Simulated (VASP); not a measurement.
All values below come from PBE GGA, VASP's PBE PAW potentials (set 64) (plane waves; VASP).

Input for VASP

**POSCAR**
```
Pt
1
    0.0000000000     1.9297780000     1.9297780000
    1.9297780000     0.0000000000     1.9297780000
    1.9297780000     1.9297780000     0.0000000000
Pt
1
Direct
  0.0000000000   0.0000000000   0.0000000000
```

### INCAR
```
SYSTEM = Pt
PREC = Accurate; ENCUT = 300; LREAL = .False.
LASPH = .True.
EDIFF = 1E-6; NELM = 100; ALGO = Normal
LMAXMIX = 6
ISMEAR = 1; SIGMA = 0.2
GGA = PE
ISIF = 2
LWAVE = .False.; LCHARG = .False.
```

### KPOINTS
```
K-points
0
gamma
10 10 10
0 0 0
```

POTCAR, in this order: Pt (PBE.64 set). Program: vasp_std.

### Question
What will the output report for the number of irreducible k-points (NKPTS), largest plane-wave count, number of space-group operations, FFT grid (NGX, NGY, NGZ)?

### Answer

```yaml
number of irreducible k-points (NKPTS): 47
largest_plane_wave_count: 176
number_of_space_group_operations: 48
FFT grid (NGX, NGY, NGZ): 16 × 16 × 16
```

The structure is fcc Pt from a computed database, with its cell scaled: it is compressed, at a pressure of about 25 GPa in this run, and was not relaxed.
